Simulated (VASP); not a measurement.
Level of theory: PBE GGA with D3 dispersion (Becke-Johnson damping), VASP's PBE PAW potentials (set 64) (plane waves; VASP).

A VASP calculation is set up with these files.

POSCAR:
```
MoS2 on Ag
1
    8.3605740000     0.0000000000     0.0000000000
   -4.1802870000     7.2404690000     0.0000000000
    0.0000000000     0.0000000000    28.1574880000
Ag Mo S
36 7 14
Direct
  0.0003322406   0.0000231217   0.2649205900
  0.2222220000   0.1111110000   0.3533283144
  0.1123621024   0.2228390911   0.4392177862
  0.9990515358   0.0034650451   0.5253093582
  0.9997005982   0.3329191759   0.2645069379
  0.2213545592   0.4437612904   0.3521862790
  0.1104051019   0.5560350896   0.4370232159
  0.0008586584   0.3351232328   0.5232603953
  0.0004138241   0.6667814223   0.2645069379
  0.2223822962   0.7783247596   0.3522546227
  0.1104939089   0.8895230113   0.4392177862
  0.9982097672   0.6657354256   0.5232603953
  0.3333098783   0.0003091189   0.2649205900
  0.5557407312   0.1119784408   0.3521862790
  0.4438099887   0.2209708976   0.4392177862
  0.3298679549   0.9955864907   0.5253093582
  0.3330238811   0.3330007594   0.2649205900
  0.5550092404   0.4440575366   0.3522546227
  0.4444434565   0.5546249147   0.4376746359
  0.3377465093   0.3342814642   0.5253093582
  0.3331827342   0.6664009044   0.2649103399
  0.5555560000   0.7777780000   0.3524071525
  0.4435134582   0.8888895435   0.4376746359
  0.3333499597   0.6642157111   0.5219721318
  0.6665511702   0.0001502658   0.2649103399
  0.8892754634   0.1109507038   0.3522546227
  0.7789629877   0.2229278981   0.4370232159
  0.6641987514   0.9999830403   0.5219721318
  0.6665525777   0.3336324018   0.2645069379
  0.8888890000   0.4444440000   0.3512139385
  0.7772989104   0.5543710123   0.4370232159
  0.6675985744   0.3324743416   0.5232603953
  0.6669330956   0.6667828298   0.2649103399
  0.8895717096   0.7775932688   0.3521862790
  0.7787090853   0.8898195418   0.4376746359
  0.6691182889   0.6691352486   0.5219721318
  0.4613336983   0.1588986946   0.6734253347
  0.6040826421   0.5885417180   0.6730255380
  0.7447922820   0.0155409241   0.6730255380
  0.8888890000   0.4444440000   0.6730483215
  0.0308979962   0.8719993017   0.6734253347
  0.1744343054   0.3024350038   0.6734253347
  0.3177920759   0.7292513579   0.6730255380
  0.4137217228   0.3503637658   0.7287176087
  0.4119527890   0.3484356110   0.6176267320
  0.5555560000   0.7777780000   0.7288924445
  0.5555560000   0.7777780000   0.6164540800
  0.6994653394   0.2064956238   0.7288086170
  0.6979362266   0.2071992574   0.6169111262
  0.8403642844   0.6338686606   0.7288086170
  0.8425970308   0.6353977734   0.6169111262
  0.9829692342   0.0633579570   0.7287176087
  0.9848973890   0.0635171780   0.6176267320
  0.1268373762   0.4929687156   0.7288086170
  0.1261337426   0.4907359692   0.6169111262
  0.2699750430   0.9196112772   0.7287176087
  0.2698158220   0.9213802110   0.6176267320
```

**KPOINTS**
```
Automatic
0
gamma
 4 4 1
0 0 0
```

**INCAR**
```
! general
SYSTEM  = MoS2 on Ag
PREC    = Normal
ENCUT   = 350
LREAL   = Auto
LASPH   = T
SYMPREC = 1E-4

! electronic loop
EDIFF   = 1E-6
NELM    = 100
NELMIN  = 4
ALGO    = Normal
LMAXMIX = 4

! smearing
ISMEAR  = 1
SIGMA   = 0.1

! functional
GGA     = PE
IVDW    = 12

! output
LWAVE   = F
LCHARG  = F
LORBIT  = 11
LVHAR   = T

! other
LDIPOL  = T
IDIPOL  = 3
DIPOL   = 0.5 0.5 0.5
```

POTCAR, in this order: Ag Mo S (PBE.64 set). Program: vasp_std. Read from the step before: WAVECAR.

The resulting files:

**OSZICAR**
```
       N       E                     dE             d eps       ncg     rms          rms(c)
DAV:   1    -0.242681129875E+03   -0.24268E+03   -0.12731E-02  3566   0.649E-01    0.418E-01
DAV:   2    -0.242955327508E+03   -0.27420E+00   -0.49819E-01  3805   0.499E+00    0.214E+00
DAV:   3    -0.242675666847E+03    0.27966E+00   -0.30081E-01  3517   0.428E+00    0.301E-01
DAV:   4    -0.242673342995E+03    0.23239E-02   -0.61086E-03  2839   0.340E-01    0.140E-01
DAV:   5    -0.242672951060E+03    0.39193E-03   -0.14698E-03  2798   0.107E-01    0.846E-02
DAV:   6    -0.242672804174E+03    0.14689E-03   -0.28637E-04  2912   0.565E-02    0.345E-02
DAV:   7    -0.242672769558E+03    0.34616E-04   -0.90249E-05  2760   0.349E-02    0.114E-02
DAV:   8    -0.242672775924E+03   -0.63657E-05   -0.45769E-05  2622   0.141E-02    0.164E-02
DAV:   9    -0.242672776020E+03   -0.95824E-07   -0.81381E-07  1552   0.258E-03
   1 F= -.27004971E+03 E0= -.27005278E+03  d E =0.922714E-02
```

OUTCAR:
```
------------------------ aborting loop because EDIFF is reached ----------------------------------------
 Edisp (eV)  -27.37693
  FORCE on cell =-STRESS in cart. coord.  units (eV):
  Direction    XX          YY          ZZ          XY          YZ          ZX
  --------------------------------------------------------------------------------------
  Total      20.63231    20.63231    -9.56720     0.00000     0.00000     0.00000
  in kB      19.39375    19.39374    -8.99287     0.00000     0.00000     0.00000
  external pressure =        9.93 kB  Pullay stress =        0.00 kB
  volume of cell :     1704.50
      direct lattice vectors                 reciprocal lattice vectors
     8.360574000  0.000000000  0.000000000     0.119609012  0.069056300  0.000000000
    -4.180287000  7.240469000  0.000000000     0.000000000  0.138112600  0.000000000
     0.000000000  0.000000000 28.157488000     0.000000000  0.000000000  0.035514532
 POSITION                                       TOTAL-FORCE (eV/Angst)
 -----------------------------------------------------------------------------------
      0.00268      0.00017      7.45950        -0.013043     -0.006831      0.084777
      1.39343      0.80450      9.94884        -0.000000      0.000000     -0.037536
      0.00788      1.61346     12.36727        -0.008476      0.014736     -0.040788
      8.33816      0.02509     14.79139         0.033405      0.009362     -0.078249
      6.96637      2.41049      7.44785        -0.004380      0.007794      0.072174
     -0.00440      3.21304      9.91668         0.023150     -0.016541      0.006882
     -1.40134      4.02595     12.30548         0.030681     -0.008090     -0.005970
     -1.39373      2.42645     14.73370         0.022614      0.028594     -0.032883
     -2.78388      4.82781      7.44785        -0.004560     -0.007691      0.072174
     -1.39438      5.63544      9.91861        -0.010903      0.017283     -0.006837
     -2.79467      6.44056     12.36727        -0.008524     -0.014709     -0.040788
      5.56264      4.82024     14.73370        -0.036071      0.005287     -0.032883
      2.78537      0.00224      7.45950         0.012437     -0.007880      0.084777
      4.17821      0.81078      9.91668        -0.025900     -0.011778      0.006882
      2.78678      1.59993     12.36727         0.017000     -0.000027     -0.040788
     -1.40395      7.20851     14.79139        -0.024810      0.024249     -0.078249
      1.39223      2.41108      7.45950         0.000606      0.014711      0.084777
      2.78391      3.21518      9.91861        -0.009516     -0.018083     -0.006837
      1.39731      4.01574     12.32382        -0.014792      0.003328     -0.045107
      1.42636      2.42035     14.79139        -0.008595     -0.033610     -0.078249
     -0.00015      4.82506      7.45921         0.006510      0.005954      0.084620
      1.39343      5.63148      9.92290        -0.000000      0.000000     -0.016013
     -0.00779      6.43598     12.32382         0.010279      0.011146     -0.045107
      0.01038      4.80923     14.69742        -0.018940      0.014235     -0.009630
      5.57212      0.00109      7.45921         0.001901     -0.008614      0.084620
      6.97105      0.80334      9.91861         0.020419      0.000801     -0.006837
      5.58068      1.61410     12.30548        -0.022346     -0.022526     -0.005970
      1.37287      7.24035     14.69742         0.021798      0.009285     -0.009630
      4.17808      2.41566      7.44785         0.008940     -0.000104      0.072174
      5.57372      3.21798      9.88930        -0.000000      0.000000      0.008430
      4.18124      4.01391     12.30548        -0.008335      0.030616     -0.005970
      4.19167      2.40727     14.73370         0.013456     -0.033882     -0.032883
      2.78860      4.82782      7.45921        -0.008411      0.002661      0.084620
      4.18677      5.63014      9.91668         0.002750      0.028319      0.006882
      2.79075      6.44271     12.32382         0.004513     -0.014475     -0.045107
      2.79704      4.84485     14.69742        -0.002858     -0.023520     -0.009630
      3.19277      1.15050     18.96197        -0.086139      0.038115     -0.035612
      2.59020      4.26132     18.95071        -0.052076     -0.078830     -0.076987
      6.16193      0.11252     18.95071         0.094306     -0.005684     -0.076987
      5.57372      3.21798     18.95135        -0.000000      0.000000      0.007353
     -3.38688      6.31368     18.96197         0.076078      0.055541     -0.035612
      0.19411      2.18977     18.96197         0.010061     -0.093656     -0.035612
     -0.39156      5.28012     18.95071        -0.042231      0.084514     -0.076987
      1.99433      2.53680     20.51886        -0.021318     -0.019295      0.018259
      1.98760      2.52284     17.39082        -0.039259      0.042446      0.015462
      1.39343      5.63148     20.52378        -0.000000      0.000000     -0.090093
      1.39343      5.63148     17.35780        -0.000000      0.000000      0.132049
      4.98472      1.49513     20.52142        -0.025823     -0.004407      0.015460
      4.96900      1.50022     17.37067        -0.026799      0.025398      0.033031
      4.37617      4.58951     20.52142         0.009094      0.024567      0.015460
      4.38845      4.60058     17.37067         0.035395      0.010510      0.033031
      7.95333      0.45874     20.51886         0.027369     -0.008815      0.018259
      7.96879      0.45989     17.39082        -0.017129     -0.055222      0.015462
     -1.00032      3.56932     20.52142         0.016728     -0.020159      0.015460
     -0.99687      3.55316     17.37067        -0.008596     -0.035908      0.033031
     -1.58709      6.65842     20.51886        -0.006051      0.028109      0.018259
     -1.59582      6.67122     17.39082         0.056388      0.012777      0.015462
 -----------------------------------------------------------------------------------
    total drift:                               -0.026112     -0.009818     -0.085965
  FREE ENERGIE OF THE ION-ELECTRON SYSTEM (eV)
  ---------------------------------------------------
  free  energy   TOTEN  =      -270.0497061419 eV

  energy  without entropy=     -270.0589332792  energy(sigma->0) =     -270.05278185

 total charge

# of ion       s       p       d       tot
------------------------------------------
    1        0.444   0.252   9.171   9.867
    2        0.436   0.319   9.167   9.922
    3        0.434   0.331   9.169   9.934
    4        0.440   0.299   9.165   9.905
    5        0.444   0.253   9.171   9.869
    6        0.436   0.321   9.167   9.924
    7        0.438   0.332   9.168   9.938
    8        0.444   0.279   9.178   9.901
    9        0.444   0.253   9.171   9.869
   10        0.436   0.321   9.167   9.924
   11        0.434   0.331   9.169   9.934
   12        0.444   0.279   9.178   9.901
   13        0.444   0.252   9.171   9.867
   14        0.436   0.321   9.167   9.924
   15        0.434   0.331   9.169   9.934
   16        0.440   0.299   9.165   9.905
   17        0.444   0.252   9.171   9.867
   18        0.436   0.321   9.167   9.924
   19        0.439   0.331   9.168   9.937
   20        0.440   0.299   9.165   9.905
   21        0.443   0.253   9.171   9.867
   22        0.433   0.322   9.167   9.922
   23        0.439   0.331   9.168   9.937
   24        0.445   0.275   9.182   9.902
   25        0.443   0.253   9.171   9.867
   26        0.436   0.321   9.167   9.924
...
```
(Selected blocks of OUTCAR.)

**OUTCAR**
```
 val. band max:        2.6508197623   @ k =   0.2500   0.2500   0.0000

 cond. band min:       2.6930456448   @ k =   0.2500   0.2500   0.0000


 Fermi energy:         2.6529488835

 k-point     1 :       0.0000    0.0000    0.0000
  band No.  band energies     occupation
      1     -13.1151      2.00000
      2     -11.9153      2.00000
      3     -11.6165      2.00000
      4     -11.6164      2.00000
      5     -11.5928      2.00000
      6     -11.5468      2.00000
      7     -11.5467      2.00000
      8     -11.5253      2.00000
      9     -11.1034      2.00000
     10     -11.1032      2.00000
     11     -11.1001      2.00000
     12     -11.0875      2.00000
     13     -11.0874      2.00000
     14     -11.0831      2.00000
     15      -5.3029      2.00000
     16      -4.8933      2.00000
     17      -4.3374      2.00000
     18      -4.3197      2.00000
     19      -4.3197      2.00000
     20      -4.2969      2.00000
     21      -4.2969      2.00000
     22      -4.2873      2.00000
     23      -4.2771      2.00000
     24      -4.1118      2.00000
     25      -3.9355      2.00000
     26      -3.8133      2.00000
     27      -3.8132      2.00000
     28      -3.8063      2.00000
     29      -3.7983      2.00000
     30      -3.7963      2.00000
     31      -3.7962      2.00000
     32      -3.7846      2.00000
     33      -3.7735      2.00000
     34      -3.7734      2.00000
     35      -3.7695      2.00000
     36      -3.7694      2.00000
     37      -3.7596      2.00000
     38      -3.6423      2.00000
     39      -3.6266      2.00000
     40      -3.6266      2.00000
     41      -3.6113      2.00000
     42      -3.6112      2.00000
     43      -3.5968      2.00000
     44      -3.5760      2.00000
     45      -3.5608      2.00000
     46      -3.5607      2.00000
     47      -3.5358      2.00000
     48      -3.5357      2.00000
     49      -3.5171      2.00000
     50      -3.4700      2.00000
     51      -3.4561      2.00000
...
```

This is a single-point run: the electronic loop converged, and the atoms were held fixed with forces of up to 0.13 eV/Å left. The stack is a metal, so the separate band edges printed above come from the coarse k-mesh and are no real gap.

The cell is a stack of two materials on one in-plane lattice, which compresses the silver in plane to fit the MoS2.
